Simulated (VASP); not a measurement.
These are PBE GGA, VASP's PBE PAW potentials (set 64) (plane waves; VASP) values and carry that method's errors.

VASP ran on this input.

**POSCAR**
```
PtS2
1
    3.5047360000     0.0000000000     0.0000000000
   -1.7523680000     3.0351900000     0.0000000000
    0.0000000000     0.0000000000     5.5276660000
Pt S
1 2
Direct
  0.0000000000   0.0000000000   0.0000000000
  0.6666670000   0.3333330000   0.7796600000
  0.3333330000   0.6666670000   0.2203400000
```

File KPOINTS:
```
Automatic mesh
0
Gamma
 6 6 3
0 0 0
```

INCAR:
```
ALGO = Normal
EDIFF = 1E-6
EDIFFG = -0.01
ENCUT = 300
GGA = PE
IBRION = 2
ISIF = 3
ISMEAR = -1
LASPH = T
LCHARG = F
LMAXMIX = 6
LREAL = F
LWAVE = F
NELM = 100
NSW = 50
PREC = Accurate
SIGMA = 0.05
SYSTEM = PtS2
```

POTCAR, in this order: Pt S (PBE.64 set). Program: vasp_std.

The resulting files:

**OUTCAR**
```
 ion  position               nearest neighbor table
   1  0.000  0.000  0.000-   2 2.36   3 2.36   3 2.36   2 2.36   2 2.36   3 2.36
   2  0.667  0.333  0.780-   1 2.36   1 2.36   1 2.36
   3  0.333  0.667  0.220-   1 2.36   1 2.36   1 2.36
  LATTYP: Found a hexagonal cell.
 ALAT       =     3.5047360000
 C/A-ratio  =     1.5771989673
 Subroutine PRICEL returns:
 Original cell was already a primitive cell.
 Subroutine GETGRP returns: Found 12 space group operations
The static configuration has the point symmetry D_3d.
The dynamic configuration has the point symmetry D_3d.
 Subroutine INISYM returns: Found 12 space group operations
 Subroutine IBZKPT returns following result:
 Found     17 irreducible k-points:

 Following reciprocal coordinates:
            Coordinates               Weight
  0.000000  0.000000  0.000000      1.000000
  0.166667  0.000000  0.000000      6.000000
  0.333333  0.000000  0.000000      6.000000
  0.500000  0.000000  0.000000      3.000000
  0.166667  0.166667  0.000000      6.000000
  0.333333  0.166667  0.000000     12.000000
  0.333333  0.333333  0.000000      2.000000
  0.000000  0.000000  0.333333      2.000000
  0.166667  0.000000  0.333333      6.000000
  0.000000  0.166667  0.333333      6.000000
  0.333333  0.000000  0.333333      6.000000
  0.000000  0.333333  0.333333      6.000000
  0.500000  0.000000  0.333333      6.000000
  0.166667  0.166667  0.333333     12.000000
  0.333333  0.166667  0.333333     12.000000
 -0.166667  0.500000  0.333333     12.000000
  0.333333  0.333333  0.333333      4.000000
   k-points           NKPTS =     17   k-points in BZ     NKDIM =     17   number of bands    NBANDS=     15
   number of dos      NEDOS =    301   number of ions     NIONS =      3
   total plane-waves  NPLWV =  12800
   dimension x,y,z NGX =    20 NGY =   20 NGZ =   32
   dimension x,y,z NGXF=    40 NGYF=   40 NGZF=   64
   ions per type =               1   2
   PREC   = accura    normal or accurate (medium, high low for compatibility)
   ISTART =      0    job   : 0-new  1-cont  2-samecut
   ICHARG =      2    charge: 1-file 2-atom 10-const
   ISPIN  =      1    spin polarized calculation?
   LNONCOLLINEAR =      F non collinear calculations
   LSORBIT =      F    spin-orbit coupling
   INIWAV =      1    electr: 0-lowe 1-rand  2-diag
   ENCUT  =  300.0 eV  22.05 Ry    4.70 a.u.   4.95  4.95  7.81*2*pi/ulx,y,z
   NELM   =    100;   NELMIN=  2; NELMDL= -5     # of ELM steps
   EDIFF  = 0.1E-05   stopping-criterion for ELM
   LREAL  =      F    real-space projection
   NLSPLINE    = F    spline interpolate recip. space projectors
   LMAXMIX     =    6 max onsite mixed and CHGCAR
   VOSKOWN=      0    Vosko Wilk Nusair interpolation
   EDIFFG = -.1E-01   stopping-criterion for IOM
   NSW    =     50    number of steps for IOM
   NBLOCK =      1;   KBLOCK =     50    inner block; outer block
   IBRION =      2    ionic relax: 0-MD 1-quasi-New 2-CG
   NFREE  =      1    steps in history (QN), initial steepest desc. (CG)
   ISIF   =      3    stress and relaxation
   ISYM   =      2    0-nonsym 1-usesym 2-fastsym
   TEIN   =    0.0    initial temperature
   TEBEG  =    0.0;   TEEND  =   0.0 temperature during run
   SMASS  =  -3.00    Nose mass-parameter (am)
   PSTRESS=    0.0 pullay stress
   NELECT =      22.0000    total number of electrons
   EFERMI =   0.00;   METHOD = LEGACY
   ISMEAR =    -1;   SIGMA  =   0.05  broadening in eV -4-tet -1-fermi 0-gaus
   IALGO  =     38    algorithm
   LDIAG  =      T    sub-space diagonalisation (order eigenvalues)
   IMIX   =      4    mixing-type and parameters
     AMIX     =   0.40;   BMIX     =  1.00
     AMIX_MAG =   1.60;   BMIX_MAG =  1.00
     AMIN     =   0.10
...
```

### OSZICAR
```
...
DAV:   6    -0.154375216609E+02   -0.55766E-07   -0.43041E-06   601   0.158E-02
   8 F= -.15437522E+02 E0= -.15437521E+02  d E =-.360191E-03
       N       E                     dE             d eps       ncg     rms          rms(c)
DAV:   1    -0.154375533619E+02   -0.31757E-04   -0.44941E-04   510   0.150E-01    0.229E-02
DAV:   2    -0.154375468306E+02    0.65313E-05   -0.42482E-05   566   0.677E-02    0.127E-02
DAV:   3    -0.154375453167E+02    0.15139E-05   -0.21374E-06   381   0.160E-02    0.611E-03
DAV:   4    -0.154375449325E+02    0.38417E-06   -0.32607E-06   520   0.105E-02
   9 F= -.15437545E+02 E0= -.15437545E+02  d E =-.232717E-04
       N       E                     dE             d eps       ncg     rms          rms(c)
DAV:   1    -0.154376933084E+02   -0.14799E-03   -0.39535E-03   510   0.450E-01    0.690E-02
DAV:   2    -0.154376298830E+02    0.63425E-04   -0.38718E-04   566   0.208E-01    0.364E-02
DAV:   3    -0.154376175794E+02    0.12304E-04   -0.20606E-05   636   0.495E-02    0.155E-02
DAV:   4    -0.154376140060E+02    0.35735E-05   -0.26831E-05   559   0.300E-02    0.814E-03
DAV:   5    -0.154376136886E+02    0.31733E-06   -0.15854E-06   425   0.940E-03
  10 F= -.15437614E+02 E0= -.15437614E+02  d E =-.920278E-04
       N       E                     dE             d eps       ncg     rms          rms(c)
DAV:   1    -0.154380660535E+02   -0.45205E-03   -0.15734E-02   510   0.902E-01    0.139E-01
DAV:   2    -0.154378086530E+02    0.25740E-03   -0.15780E-03   566   0.420E-01    0.730E-02
DAV:   3    -0.154377610952E+02    0.47558E-04   -0.83403E-05   629   0.100E-01    0.310E-02
DAV:   4    -0.154377471094E+02    0.13986E-04   -0.10711E-04   559   0.598E-02    0.162E-02
DAV:   5    -0.154377464311E+02    0.67838E-06   -0.67004E-06   608   0.190E-02
  11 F= -.15437746E+02 E0= -.15437746E+02  d E =-.224770E-03
       N       E                     dE             d eps       ncg     rms          rms(c)
DAV:   1    -0.154392660803E+02   -0.15190E-02   -0.62745E-02   510   0.180E+00    0.279E-01
DAV:   2    -0.154382366456E+02    0.10294E-02   -0.62871E-03   573   0.839E-01    0.146E-01
DAV:   3    -0.154380499857E+02    0.18666E-03   -0.33457E-04   629   0.200E-01    0.625E-02
DAV:   4    -0.154379939181E+02    0.56068E-04   -0.42684E-04   566   0.119E-01    0.325E-02
DAV:   5    -0.154379924406E+02    0.14775E-05   -0.26352E-05   608   0.376E-02    0.183E-02
DAV:   6    -0.154379924954E+02   -0.54840E-07   -0.48074E-06   601   0.216E-02
  12 F= -.15437992E+02 E0= -.15437992E+02  d E =-.470835E-03
       N       E                     dE             d eps       ncg     rms          rms(c)
DAV:   1    -0.154434607292E+02   -0.54683E-02   -0.25019E-01   510   0.358E+00    0.560E-01
DAV:   2    -0.154393812687E+02    0.40795E-02   -0.24739E-02   573   0.166E+00    0.293E-01
DAV:   3    -0.154386404958E+02    0.74077E-03   -0.13209E-03   629   0.396E-01    0.127E-01
DAV:   4    -0.154384109896E+02    0.22951E-03   -0.17166E-03   573   0.239E-01    0.646E-02
DAV:   5    -0.154384075440E+02    0.34457E-05   -0.10660E-04   608   0.747E-02    0.357E-02
DAV:   6    -0.154384088906E+02   -0.13466E-05   -0.20062E-05   622   0.433E-02    0.208E-02
DAV:   7    -0.154384066038E+02    0.22867E-05   -0.87458E-06   636   0.253E-02    0.731E-03
DAV:   8    -0.154384064971E+02    0.10677E-06   -0.80490E-07   311   0.777E-03
  13 F= -.15438406E+02 E0= -.15438406E+02  d E =-.884836E-03
       N       E                     dE             d eps       ncg     rms          rms(c)
DAV:   1    -0.154588493994E+02   -0.20443E-01   -0.98988E-01   510   0.714E+00    0.114E+00
DAV:   2    -0.154427767269E+02    0.16073E-01   -0.97685E-02   573   0.329E+00    0.582E-01
DAV:   3    -0.154398630595E+02    0.29137E-02   -0.52091E-03   636   0.784E-01    0.254E-01
DAV:   4    -0.154389294381E+02    0.93362E-03   -0.68966E-03   566   0.477E-01    0.129E-01
DAV:   5    -0.154389207205E+02    0.87176E-05   -0.42296E-04   601   0.149E-01    0.713E-02
DAV:   6    -0.154389292477E+02   -0.85272E-05   -0.82394E-05   643   0.869E-02    0.416E-02
DAV:   7    -0.154389237466E+02    0.55011E-05   -0.35063E-05   643   0.499E-02    0.146E-02
DAV:   8    -0.154389238589E+02   -0.11232E-06   -0.35109E-06   636   0.152E-02
  14 F= -.15438924E+02 E0= -.15438924E+02  d E =-.140220E-02
       N       E                     dE             d eps       ncg     rms          rms(c)
DAV:   1    -0.155157707666E+02   -0.76847E-01   -0.38858E+00   510   0.141E+01    0.232E+00
DAV:   2    -0.154538887076E+02    0.61882E-01   -0.38026E-01   573   0.649E+00    0.117E+00
DAV:   3    -0.154425779637E+02    0.11311E-01   -0.20044E-02   643   0.153E+00    0.523E-01
DAV:   4    -0.154386896124E+02    0.38884E-02   -0.28047E-02   552   0.956E-01    0.263E-01
DAV:   5    -0.154386731845E+02    0.16428E-04   -0.16857E-03   608   0.295E-01    0.144E-01
DAV:   6    -0.154387127208E+02   -0.39536E-04   -0.32287E-04   630   0.171E-01    0.821E-02
DAV:   7    -0.154387015356E+02    0.11185E-04   -0.12916E-04   657   0.936E-02    0.287E-02
DAV:   8    -0.154387035691E+02   -0.20335E-05   -0.13761E-05   643   0.293E-02    0.233E-02
DAV:   9    -0.154387043136E+02   -0.74450E-06   -0.11490E-06   473   0.745E-03
  15 F= -.15438704E+02 E0= -.15438704E+02  d E =-.118265E-02
       N       E                     dE             d eps       ncg     rms          rms(c)
DAV:   1    -0.154599069984E+02   -0.21203E-01   -0.10362E+00   510   0.723E+00    0.111E+00
DAV:   2    -0.154428205695E+02    0.17086E-01   -0.10026E-01   566   0.337E+00    0.568E-01
DAV:   3    -0.154398759981E+02    0.29446E-02   -0.52884E-03   636   0.790E-01    0.240E-01
DAV:   4    -0.154389885487E+02    0.88745E-03   -0.65454E-03   559   0.466E-01    0.128E-01
DAV:   5    -0.154389980455E+02   -0.94968E-05   -0.39755E-04   601   0.149E-01    0.740E-02
DAV:   6    -0.154390067783E+02   -0.87327E-05   -0.63481E-05   651   0.814E-02    0.432E-02
DAV:   7    -0.154390153975E+02   -0.86193E-05   -0.30604E-05   622   0.502E-02    0.156E-02
DAV:   8    -0.154390154051E+02   -0.75499E-08   -0.33097E-06   581   0.182E-02
  16 F= -.15439015E+02 E0= -.15439015E+02  d E =-.149374E-02
       N       E                     dE             d eps       ncg     rms          rms(c)
DAV:   1    -0.154404060559E+02   -0.13907E-02   -0.29795E-02   559   0.150E+00    0.259E-01
DAV:   2    -0.154394985412E+02    0.90751E-03   -0.38928E-03   538   0.691E-01    0.164E-01
DAV:   3    -0.154393326418E+02    0.16590E-03   -0.28178E-04   587   0.182E-01    0.733E-02
DAV:   4    -0.154392908030E+02    0.41839E-04   -0.24983E-04   545   0.985E-02    0.319E-02
DAV:   5    -0.154392896861E+02    0.11168E-05   -0.10843E-05   573   0.284E-02    0.203E-02
DAV:   6    -0.154392883137E+02    0.13725E-05   -0.27325E-06   460   0.154E-02    0.516E-03
DAV:   7    -0.154392878817E+02    0.43194E-06   -0.36483E-07   269   0.748E-03
  17 F= -.15439288E+02 E0= -.15439288E+02  d E =-.272477E-03
       N       E                     dE             d eps       ncg     rms          rms(c)
DAV:   1    -0.154392958332E+02   -0.75195E-05   -0.16802E-04   552   0.113E-01    0.194E-02
DAV:   2    -0.154392908897E+02    0.49435E-05   -0.23106E-05   566   0.533E-02    0.129E-02
DAV:   3    -0.154392902430E+02    0.64672E-06   -0.16199E-06   367   0.141E-02
  18 F= -.15439290E+02 E0= -.15439290E+02  d E =-.274838E-03
       N       E                     dE             d eps       ncg     rms          rms(c)
DAV:   1    -0.154392916084E+02   -0.71869E-06   -0.48219E-05   601   0.621E-02    0.112E-02
DAV:   2    -0.154392898588E+02    0.17496E-05   -0.82945E-06   559   0.322E-02    0.774E-03
DAV:   3    -0.154392897500E+02    0.10878E-06   -0.57645E-07   276   0.850E-03
  19 F= -.15439290E+02 E0= -.15439290E+02  d E =-.274345E-03
```

### OUTCAR
```
------------------------ aborting loop because EDIFF is reached ----------------------------------------
  FORCE on cell =-STRESS in cart. coord.  units (eV):
  Direction    XX          YY          ZZ          XY          YZ          ZX
  --------------------------------------------------------------------------------------
  Total        0.0127445      0.0127445     -0.0249504      0.0000000      0.0000000      0.0000000
  in kB        0.3222548      0.3222547     -0.6308919      0.0000000      0.0000000      0.0000000
  external PRESSURE =       0.0045392 kB  Pullay stress =       0.0000000 kB
  volume of cell :       63.36
      direct lattice vectors                 reciprocal lattice vectors
     3.571545331  0.000000000  0.000000000     0.279990846  0.161652813 -0.000000000
    -1.785772666  3.093048555  0.000000000     0.000000000  0.323305626  0.000000000
     0.000000000 -0.000000000  5.735747267     0.000000000 -0.000000000  0.174345199
 POSITION                                       TOTAL-FORCE (eV/Angst)
 -----------------------------------------------------------------------------------
      0.00000      0.00000      0.00000        -0.000000      0.000000      0.000000
      1.78577      1.03102      4.51050         0.000000     -0.000000      0.006199
     -0.00000      2.06203      1.22525        -0.000000      0.000000     -0.006199
 -----------------------------------------------------------------------------------
    total drift:                               -0.000000     -0.000000      0.000000
  FREE ENERGIE OF THE ION-ELECTRON SYSTEM (eV)
  ---------------------------------------------------
  free  energy   TOTEN  =       -15.4392897500 eV

  energy  without entropy=      -15.4392896100  energy(sigma->0) =      -15.43928968

 reached required accuracy - stopping structural energy minimisation
```
(Selected blocks of OUTCAR.)

**CONTCAR**
```
PtS2
   1.00000000000000
     3.5715453311381511    0.0000000000000000    0.0000000000000000
    -1.7857726655690755    3.0930485545371496    0.0000000000000002
     0.0000000000000000   -0.0000000000000000    5.7357472673179197
  Pt              S
     1     2
Direct
     0.0000000000000000    0.0000000000000000    0.0000000000000000
     0.6666669999999968    0.3333330000000032    0.7863834777365863
     0.3333330000000032    0.6666669999999968    0.2136165222634137
```

### OUTCAR
```
 val. band max:        4.5630843817   @ k =   0.0000   0.1667   0.3333

 cond. band min:       6.0095224643   @ k =   0.0000   0.3333   0.3333


 Fermi energy:         5.2947792986

 k-point     1 :       0.0000    0.0000    0.0000
  band No.  band energies     occupation
      1      -9.8333      2.00000
      2      -7.4336      2.00000
      3      -1.3205      2.00000
      4      -1.3205      2.00000
      5      -1.2682      2.00000
      6       1.3780      2.00000
      7       1.3780      2.00000
      8       3.1970      2.00000
      9       3.9614      2.00000
     10       3.9614      2.00000
     11       4.3737      2.00000
     12       7.3450      0.00000
     13       7.3451      0.00000
     14      10.0088      0.00000
     15      10.1792      0.00000

 k-point     2 :       0.1667    0.0000    0.0000
  band No.  band energies     occupation
      1      -9.5012      2.00000
      2      -7.5357      2.00000
      3      -1.2047      2.00000
      4      -1.1184      2.00000
      5      -0.9265      2.00000
      6       0.8093      2.00000
      7       1.1600      2.00000
      8       2.4649      2.00000
      9       3.9300      2.00000
     10       3.9884      2.00000
     11       4.5070      2.00000
     12       6.3744      0.00000
     13       7.0862      0.00000
     14      11.0746      0.00000
     15      11.2181      0.00000

 k-point     3 :       0.3333    0.0000    0.0000
  band No.  band energies     occupation
      1      -8.6940      2.00000
      2      -7.7402      2.00000
      3      -1.3106      2.00000
      4      -0.7860      2.00000
      5      -0.3309      2.00000
      6       0.1097      2.00000
      7       1.1961      2.00000
      8       2.0556      2.00000
      9       3.0700      2.00000
     10       3.3074      2.00000
     11       3.6768      2.00000
     12       6.5080      0.00000
     13       7.1593      0.00000
     14      10.1937      0.00000
     15      12.0295      0.00000
...
```

At this cut-off the stress carries a Pulay error, which pulls relaxed volumes low. Energy and stress use the plane-wave basis of the starting cell. Unless said otherwise, spin-orbit coupling is left out, though it shifts the bands of the heavy elements here.

The structure comes from a computed database's PtS2 entry; how it stands against other phases isn't given here. This run relaxes it. PtS2 is layered, and plain PBE lacks the dispersion forces that help to hold the layers together, so the relaxed c axis isn't reliable and tends to come out too long. Symmetry was kept, so distortions that lower it aren't found. The run is one of a series of settings (EDIFFG = -0.01, IBRION = 2, ISIF = 3, NSW = 50 against the base run), some of them coarse on purpose.
